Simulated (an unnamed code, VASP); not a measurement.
## TaO2 in VASP and in the unnamed code

```
Ta O
1.0
     2.96629    0.00000    0.00000
    -1.48314    2.56888    0.00000
     0.00000    0.00000   32.00000
Ta O
1 2
Direct
  0.00000 0.00000 0.50000
  0.33333 0.66667 0.53697
  0.33333 0.66667 0.46303
```

The cell was built by a generator and needn't be a form met in nature.

Alike in both runs: functional PBE; dispersion D3(BJ); k mesh 18 × 18 × 1; occupations gaussian, width 0.1 eV; no spin polarisation.

The unnamed code relaxed the structure, and its values are those at the end. VASP's run is a single point on that final structure, the one shown.

|  | VASP | unnamed code |
| --- | --- | --- |
| version | VASP 6.6.1 | unnamed code |
| potentials or method | VASP PAW PBE potentials, release 64 (Ta_pv, O) | scalar-relativistic, plane waves, PAW |
| plane-wave cutoff (eV) | 520 | 420 |
| valence electrons in the cell | 23 | 25 |

|  | VASP | unnamed code | unnamed code less VASP |
| --- | --- | --- | --- |
| gap on the k mesh at the Fermi level (eV) | none | none | - |
| rms of the force components (eV/Å) | 0.041 | 0.000 | -0.0409 |

A gap of «none» marks a metal or a gap that the smearing closes. The two sets of potentials don't hold the same shells in valence.

Caveats: an odd number of electrons without spin polarisation forces a metal; a magnetic or distorted state may lie lower. Spin-orbit coupling is left out, which matters for the levels of Ta.

Time and hardware:

|  | VASP | unnamed code |
| --- | --- | --- |
| wall time | not given | 39 s |
| run on | 1 core | 1 thread |
| processor | Intel Xeon Platinum 8259CL (Skylake/Cascade Lake) | Intel Xeon 6975P-C (Granite Rapids) |
| launch command | `mpirun -np 1 vasp_std > vasp.out` | `dft run input.yaml --threads 1 --pin off --max-ram 3072MiB --backend cpu --events-out ev --progress --plain --runs-dir out` |

Each time is that of a single run on a shared host, so it is rough. The unnamed code's time covers its whole relaxation, of 4 steps. The unnamed code was a development build. These times show the scale of the cost.
